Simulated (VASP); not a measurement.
Calculation: PBE GGA, VASP's PBE PAW potentials (set 64) (plane waves; VASP 6.6.1).

A VASP calculation is set up with these files.

**INCAR**
```
ALGO  =  Normal
EDIFF  =  1E-2
ENCUT  =  520
GGA  =  PE
ISIF  =  2
ISMEAR  =  1
LASPH  =  T
LCHARG  =  F
LMAXMIX  =  4
LREAL  =  F
LWAVE  =  F
NELM  =  100
PREC  =  Accurate
SIGMA  =  0.1
SYSTEM  =  ZrB2
```

KPOINTS:
```
Automatic mesh
0
G
 10 10 8
0 0 0
```

**POSCAR**
```
ZrB2
1
    1.6167000000    -2.8002070000     0.0000000000
    1.6167000000     2.8002070000     0.0000000000
    0.0000000000     0.0000000000     3.6006000000
Zr B
1 2
Direct
  0.0000000000   0.0000000000   0.0000000000
  0.3333330000   0.6666670000   0.5000000000
  0.6666670000   0.3333330000   0.5000000000
```

POTCAR, in this order: Zr_sv B (PBE.64 set). Program: vasp_std.

**Question.** Predict the energy per atom (σ→0), pressure, band gap (on the k-mesh).

**Answer.** 
```
Quantity                                                    Result
------------------------  ----------------------------------------
energy per atom (σ→0)                               -8.304 eV/atom
band gap (on the k-mesh)  none (metal, semimetal or under 0.01 eV)
pressure                                                -14.33 GPa
```

File OSZICAR:
```
...
DAV:   2    -0.218261412084E+02   -0.13073E+03   -0.12613E+03  2115   0.332E+02
DAV:   3    -0.273726252175E+02   -0.55465E+01   -0.54617E+01  3040   0.589E+01
DAV:   4    -0.275038345183E+02   -0.13121E+00   -0.13116E+00  2322   0.813E+00
DAV:   5    -0.275059285796E+02   -0.20941E-02   -0.20939E-02  2324   0.946E-01    0.191E+01
DAV:   6    -0.249357575617E+02    0.25702E+01   -0.79210E+00  2185   0.192E+01    0.751E+00
DAV:   7    -0.249111220310E+02    0.24636E-01   -0.81811E-01  2749   0.588E+00    0.276E+00
DAV:   8    -0.249112120652E+02   -0.90034E-04   -0.82256E-02  2162   0.261E+00
   1 F= -.24911212E+02 E0= -.24911139E+02  d E =-.218963E-03
```

The compound is ZrB2 in the AlB2 type structure. The cell was not relaxed: it is held stretched well beyond the equilibrium size of ZrB2, which is why the pressure is strongly negative. The run is one of a series of settings (EDIFF = 1E-2 against the base run), some of them coarse on purpose.
